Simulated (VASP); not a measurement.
Method: PBE GGA, VASP's PBE PAW potentials (set 64) (plane waves; VASP).

A VASP calculation is set up with these files.

**KPOINTS**
```
Automatic mesh
0
G
1 1 1
0 0 0
```

### INCAR
```
# general
SYSTEM  = Ga36N35
PREC    = Normal
ENCUT   = 400
LREAL   = Auto
LASPH   = .TRUE.
ISYM    = 0
NELECT  = 285.0

# electronic loop
EDIFF   = 1E-5
NELM    = 100
NELMIN  = 4
ALGO    = Fast
LMAXMIX = 4

# smearing
ISMEAR  = 0
SIGMA   = 0.05

# functional
GGA     = PE

# spin
ISPIN   = 2
MAGMOM  = 71*0.0141
NUPDOWN = 1

# ions
IBRION  = 2
NSW     = 60
ISIF    = 2
EDIFFG  = -0.03

# output
LWAVE   = .TRUE.
LCHARG  = .FALSE.
LORBIT  = 10
```

**POSCAR**
```
Ga36N35
1
    4.8683178927    -8.4321738171     0.0000000000
    4.8683178927     8.4321738171     0.0000000000
    0.0000000000     0.0000000000    10.5562839806
Ga N
36 35
Direct
  0.2222220000   0.1111110000   0.2500000000
  0.1111110000   0.2222220000   0.0000000000
  0.2222220000   0.1111110000   0.7500000000
  0.1111110000   0.2222220000   0.5000000000
  0.2222220000   0.4444440000   0.2500000000
  0.1111110000   0.5555560000   0.0000000000
  0.2222220000   0.4444440000   0.7500000000
  0.1111110000   0.5555560000   0.5000000000
  0.2222220000   0.7777780000   0.2500000000
  0.1111110000   0.8888890000   0.0000000000
  0.2222220000   0.7777780000   0.7500000000
  0.1111110000   0.8888890000   0.5000000000
  0.5555560000   0.1111110000   0.2500000000
  0.4444440000   0.2222220000   0.0000000000
  0.5555560000   0.1111110000   0.7500000000
  0.4421790000   0.2200230000   0.4968720000
  0.5545870000   0.4384080000   0.2463480000
  0.4444440000   0.5555560000   0.0000000000
  0.5555560000   0.4444440000   0.7500000000
  0.4395550000   0.5501220000   0.5034650000
  0.5555560000   0.7777780000   0.2500000000
  0.4444440000   0.8888890000   0.0000000000
  0.5555560000   0.7777780000   0.7500000000
  0.4444440000   0.8888890000   0.5000000000
  0.8888890000   0.1111110000   0.2500000000
  0.7777780000   0.2222220000   0.0000000000
  0.8888890000   0.1111110000   0.7500000000
  0.7777780000   0.2222220000   0.5000000000
  0.8888890000   0.4444440000   0.2500000000
  0.7777780000   0.5555560000   0.0000000000
  0.8888890000   0.4444440000   0.7500000000
  0.7760360000   0.5537090000   0.5038200000
  0.8888890000   0.7777780000   0.2500000000
  0.7777780000   0.8888890000   0.0000000000
  0.8888890000   0.7777780000   0.7500000000
  0.7777780000   0.8888890000   0.5000000000
  0.2239110000   0.1170520000   0.4344490000
  0.1111110000   0.2222220000   0.1885000000
  0.2222220000   0.1111110000   0.9385000000
  0.1111110000   0.2222220000   0.6885000000
  0.2174900000   0.4446560000   0.4347650000
  0.1111110000   0.5555560000   0.1885000000
  0.2222220000   0.4444440000   0.9385000000
  0.1111110000   0.5555560000   0.6885000000
  0.2222220000   0.7777780000   0.4385000000
  0.1111110000   0.8888890000   0.1885000000
  0.2222220000   0.7777780000   0.9385000000
  0.1111110000   0.8888890000   0.6885000000
  0.5574610000   0.1172660000   0.4349410000
  0.4427000000   0.2158220000   0.1881800000
  0.5555560000   0.1111110000   0.9385000000
  0.4463350000   0.2261090000   0.6891220000
  0.4452980000   0.5516620000   0.1931410000
  0.5555560000   0.4444440000   0.9385000000
  0.4492170000   0.5551140000   0.6884760000
  0.5615610000   0.7803130000   0.4357970000
  0.4444440000   0.8888890000   0.1885000000
  0.5555560000   0.7777780000   0.9385000000
  0.4444440000   0.8888890000   0.6885000000
  0.8888890000   0.1111110000   0.4385000000
  0.7777780000   0.2222220000   0.1885000000
  0.8888890000   0.1111110000   0.9385000000
  0.7777780000   0.2222220000   0.6885000000
  0.8895540000   0.4395230000   0.4346840000
  0.7842390000   0.5568250000   0.1885870000
  0.8888890000   0.4444440000   0.9385000000
  0.7728730000   0.5509890000   0.6918460000
  0.8844340000   0.7747180000   0.4387610000
  0.7777780000   0.8888890000   0.1885000000
  0.8888890000   0.7777780000   0.9385000000
  0.7777780000   0.8888890000   0.6885000000
```

POTCAR, in this order: Ga N (PBE.64 set). Program: vasp_gam.

Task: What will the output report for the number of irreducible k-points (NKPTS), largest plane-wave count, FFT grid (NGX, NGY, NGZ)?

Result: 
The number of irreducible k-points (NKPTS) is 1, the largest plane-wave count is 7908 and the FFT grid (NGX, NGY, NGZ) is 48 × 48 × 54.

The cell is a supercell with a defect, built from GaN (wurtzite): vac_N, charge -2.
